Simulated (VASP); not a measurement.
Level of theory: LDA (Ceperley-Alder, Perdew-Zunger), VASP's LDA PAW potentials (set 64) (plane waves; VASP 6.6.1).

VASP ran on this input.

### INCAR
```
! general
SYSTEM             =GaN
PREC               =Accurate
ENCUT              =620
LREAL              =F
LASPH              =T

! electronic loop
EDIFF              =1E-6
NELM               =100
ALGO               =Normal
LMAXMIX            =4

! smearing
ISMEAR             =0
SIGMA              =0.05

! ions
IBRION             =2
NSW                =30
ISIF               =3
EDIFFG             =-0.01

! output
LWAVE              =F
LCHARG             =F

! other
LATTICE_CONSTRAINTS=.FALSE. .FALSE. .TRUE.
```

### POSCAR
```
GaN
1
    4.3741243009     0.0000000000     0.0000000000
    0.0000000000     3.0940162310     0.0000000000
    0.0000000000     0.0000000000     3.2076739701
Ga N
2 2
Direct
  0.0000000000   0.0000000000   0.0000000000
  0.5000000000   0.5000000000   0.5000000000
  0.2500000000   0.0000000000   0.5000000000
  0.7500000000   0.5000000000   0.0000000000
```

File KPOINTS:
```
Automatic mesh
0
Gamma
5 7 7
0 0 0
```

POTCAR, in this order: Ga_d N (LDA.64 set). Program: vasp_std.

The resulting files:

File OUTCAR:
```
 ion  position               nearest neighbor table
   1  0.000  0.000  0.000-   4 1.89   4 1.89   3 1.94   3 1.94
   2  0.500  0.500  0.500-   3 1.89   3 1.89   4 1.94   4 1.94
   3  0.250  0.000  0.500-   2 1.89   2 1.89   1 1.94   1 1.94
   4  0.750  0.500  0.000-   1 1.89   1 1.89   2 1.94   2 1.94
  LATTYP: Found a simple orthorhombic cell.
 ALAT       =     3.0940162310
 B/A-ratio  =     1.0367346939
 C/A-ratio  =     1.4137367015
 Subroutine PRICEL returns following result:
  LATTYP: Found a body centered orthorhombic cell.
 ALAT       =     3.0940162310
 B/A-ratio  =     1.0367346939
 C/A-ratio  =     1.4137367015
 Subroutine GETGRP returns: Found  4 space group operations
The static configuration has the point symmetry C_2v.
The dynamic configuration has the point symmetry C_2v.
 Subroutine INISYM returns: Found  4 space group operations
 Subroutine IBZKPT returns following result:
 Found     48 irreducible k-points:

 Following reciprocal coordinates:
            Coordinates               Weight
  0.000000  0.000000  0.000000      1.000000
  0.200000  0.000000  0.000000      2.000000
  0.400000  0.000000  0.000000      2.000000
  0.000000  0.142857  0.000000      2.000000
  0.200000  0.142857  0.000000      4.000000
  0.400000  0.142857  0.000000      4.000000
  0.000000  0.285714  0.000000      2.000000
  0.200000  0.285714  0.000000      4.000000
  0.400000  0.285714  0.000000      4.000000
  0.000000  0.428571  0.000000      2.000000
  0.200000  0.428571  0.000000      4.000000
  0.400000  0.428571  0.000000      4.000000
  0.000000  0.000000  0.142857      2.000000
  0.200000  0.000000  0.142857      4.000000
  0.400000  0.000000  0.142857      4.000000
  0.000000  0.142857  0.142857      4.000000
  0.200000  0.142857  0.142857      8.000000
  0.400000  0.142857  0.142857      8.000000
  0.000000  0.285714  0.142857      4.000000
  0.200000  0.285714  0.142857      8.000000
  0.400000  0.285714  0.142857      8.000000
  0.000000  0.428571  0.142857      4.000000
  0.200000  0.428571  0.142857      8.000000
  0.400000  0.428571  0.142857      8.000000
  0.000000  0.000000  0.285714      2.000000
  0.200000  0.000000  0.285714      4.000000
  0.400000  0.000000  0.285714      4.000000
  0.000000  0.142857  0.285714      4.000000
  0.200000  0.142857  0.285714      8.000000
  0.400000  0.142857  0.285714      8.000000
  0.000000  0.285714  0.285714      4.000000
  0.200000  0.285714  0.285714      8.000000
  0.400000  0.285714  0.285714      8.000000
  0.000000  0.428571  0.285714      4.000000
  0.200000  0.428571  0.285714      8.000000
  0.400000  0.428571  0.285714      8.000000
  0.000000  0.000000  0.428571      2.000000
  0.200000  0.000000  0.428571      4.000000
  0.400000  0.000000  0.428571      4.000000
  0.000000  0.142857  0.428571      4.000000
   k-points           NKPTS =     48   k-points in BZ     NKDIM =     48   number of bands    NBANDS=     22
   number of dos      NEDOS =    301   number of ions     NIONS =      4
   total plane-waves  NPLWV =  28224
   dimension x,y,z NGX =    36 NGY =   28 NGZ =   28
   dimension x,y,z NGXF=    72 NGYF=   56 NGZF=   56
   ions per type =               2   2
   PREC   = accura    normal or accurate (medium, high low for compatibility)
   ISTART =      0    job   : 0-new  1-cont  2-samecut
   ICHARG =      2    charge: 1-file 2-atom 10-const
   ISPIN  =      1    spin polarized calculation?
   LNONCOLLINEAR =      F non collinear calculations
   LSORBIT =      F    spin-orbit coupling
...
```

**OSZICAR**
```
       N       E                     dE             d eps       ncg     rms          rms(c)
DAV:   1     0.269341327104E+03    0.26934E+03   -0.20867E+04  2380   0.339E+03
DAV:   2     0.237335380655E+01   -0.26697E+03   -0.25904E+03  2290   0.540E+02
DAV:   3    -0.308473319869E+02   -0.33221E+02   -0.32994E+02  2454   0.154E+02
DAV:   4    -0.320548749497E+02   -0.12075E+01   -0.12040E+01  2798   0.307E+01
DAV:   5    -0.320763377165E+02   -0.21463E-01   -0.21456E-01  2484   0.387E+00    0.109E+01
DAV:   6    -0.278415055806E+02    0.42348E+01   -0.15347E+01  3818   0.612E+01    0.317E+00
DAV:   7    -0.278906653578E+02   -0.49160E-01   -0.15868E+00  2262   0.996E+00    0.258E+00
DAV:   8    -0.278526916862E+02    0.37974E-01   -0.32002E-01  3658   0.804E+00    0.975E-01
DAV:   9    -0.278290382747E+02    0.23653E-01   -0.11843E-01  3698   0.593E+00    0.282E-01
DAV:  10    -0.278299354365E+02   -0.89716E-03   -0.57188E-03  2488   0.814E-01    0.921E-02
DAV:  11    -0.278296561004E+02    0.27934E-03   -0.14906E-03  3434   0.778E-01    0.777E-03
DAV:  12    -0.278296748544E+02   -0.18754E-04   -0.18357E-04  2174   0.105E-01    0.137E-02
DAV:  13    -0.278296698992E+02    0.49552E-05   -0.19288E-05  2858   0.665E-02    0.671E-04
DAV:  14    -0.278296703362E+02   -0.43704E-06   -0.44150E-06  2164   0.157E-02
   1 F= -.27829670E+02 E0= -.27829670E+02  d E =-.278297E+02
       N       E                     dE             d eps       ncg     rms          rms(c)
DAV:   1    -0.278636486951E+02   -0.33979E-01   -0.67368E+00  2540   0.258E+01    0.154E+00
DAV:   2    -0.278503238706E+02    0.13325E-01   -0.43525E-01  2794   0.100E+01    0.774E-01
DAV:   3    -0.278346344602E+02    0.15689E-01   -0.41559E-02  3252   0.312E+00    0.216E-01
DAV:   4    -0.278339794350E+02    0.65503E-03   -0.94144E-03  2540   0.936E-01    0.559E-02
DAV:   5    -0.278339263971E+02    0.53038E-04   -0.66164E-04  2534   0.262E-01    0.275E-02
DAV:   6    -0.278339174854E+02    0.89117E-05   -0.40894E-05  3082   0.747E-02    0.972E-03
DAV:   7    -0.278339174331E+02    0.52357E-07   -0.11433E-05  2588   0.405E-02    0.415E-03
DAV:   8    -0.278339170770E+02    0.35602E-06   -0.10524E-06  1244   0.200E-02
   2 F= -.27833917E+02 E0= -.27833917E+02  d E =-.424674E-02
       N       E                     dE             d eps       ncg     rms          rms(c)
DAV:   1    -0.278461995611E+02   -0.12282E-01   -0.12926E+00  2656   0.120E+01    0.660E-01
DAV:   2    -0.278436879610E+02    0.25116E-02   -0.81248E-02  2666   0.448E+00    0.336E-01
DAV:   3    -0.278406173406E+02    0.30706E-02   -0.79671E-03  3172   0.140E+00    0.825E-02
DAV:   4    -0.278405492304E+02    0.68110E-04   -0.18734E-03  2364   0.400E-01    0.291E-02
DAV:   5    -0.278405367809E+02    0.12450E-04   -0.10853E-04  2640   0.107E-01    0.173E-02
DAV:   6    -0.278405335668E+02    0.32141E-05   -0.70763E-06  2758   0.365E-02    0.383E-03
DAV:   7    -0.278405336044E+02   -0.37625E-07   -0.32571E-06  2002   0.216E-02
   3 F= -.27840534E+02 E0= -.27840534E+02  d E =-.108633E-01
       N       E                     dE             d eps       ncg     rms          rms(c)
DAV:   1    -0.278425619106E+02   -0.20283E-02   -0.76837E-02  2978   0.397E+00    0.282E-01
DAV:   2    -0.278413735740E+02    0.11883E-02   -0.65045E-03  3064   0.156E+00    0.141E-01
DAV:   3    -0.278408912150E+02    0.48236E-03   -0.97513E-04  3916   0.629E-01    0.340E-02
DAV:   4    -0.278408631701E+02    0.28045E-04   -0.20996E-04  2394   0.149E-01    0.898E-03
DAV:   5    -0.278408639450E+02   -0.77484E-06   -0.15143E-05  2478   0.503E-02    0.710E-03
DAV:   6    -0.278408637208E+02    0.22413E-06   -0.12100E-06  1344   0.161E-02
   4 F= -.27840864E+02 E0= -.27840864E+02  d E =-.330116E-03
```

### OUTCAR
```
------------------------ aborting loop because EDIFF is reached ----------------------------------------
  FORCE on cell =-STRESS in cart. coord.  units (eV):
  Direction    XX          YY          ZZ          XY          YZ          ZX
  --------------------------------------------------------------------------------------
  Total        1.8724072      2.7749213     -0.0282530      0.0000000      0.0000000      0.0000000
  in kB       69.3969331    102.8467708     -1.0471377      0.0000000      0.0000000      0.0000000
  external PRESSURE =      57.0655221 kB  Pullay stress =       0.0000000 kB
  volume of cell :       43.23
      direct lattice vectors                 reciprocal lattice vectors
     4.374124301  0.000000000  0.000000000     0.228617189  0.000000000  0.000000000
     0.000000000  3.094016231  0.000000000     0.000000000  0.323204510  0.000000000
     0.000000000  0.000000000  3.194161640     0.000000000  0.000000000  0.313071194
  FREE ENERGIE OF THE ION-ELECTRON SYSTEM (eV)
  ---------------------------------------------------
  free  energy   TOTEN  =       -27.8408637208 eV

  energy  without entropy=      -27.8408637208  energy(sigma->0) =      -27.84086372

 reached required accuracy - stopping structural energy minimisation
```
(Selected blocks of OUTCAR.)

CONTCAR:
```
GaN
   1.00000000000000
     4.3741243009000002    0.0000000000000000    0.0000000000000000
     0.0000000000000000    3.0940162309999999    0.0000000000000000
     0.0000000000000000    0.0000000000000000    3.1941616398360240
  Ga              N
     2     2
Direct
     0.0027551341513151    1.0000000000000000    0.0000000000000000
     0.5027551341513150    0.5000000000000000    0.5000000000000000
     0.2472448658486849    1.0000000000000000    0.5000000000000000
     0.7472448658486850    0.5000000000000000    0.0000000000000000
```

The compound is GaN in the zinc blende structure, a metastable form; wurtzite is the usual one. This cell is a film held at an in-plane strain of -2 % and -2 %. Symmetry was kept, so distortions that lower it aren't found.
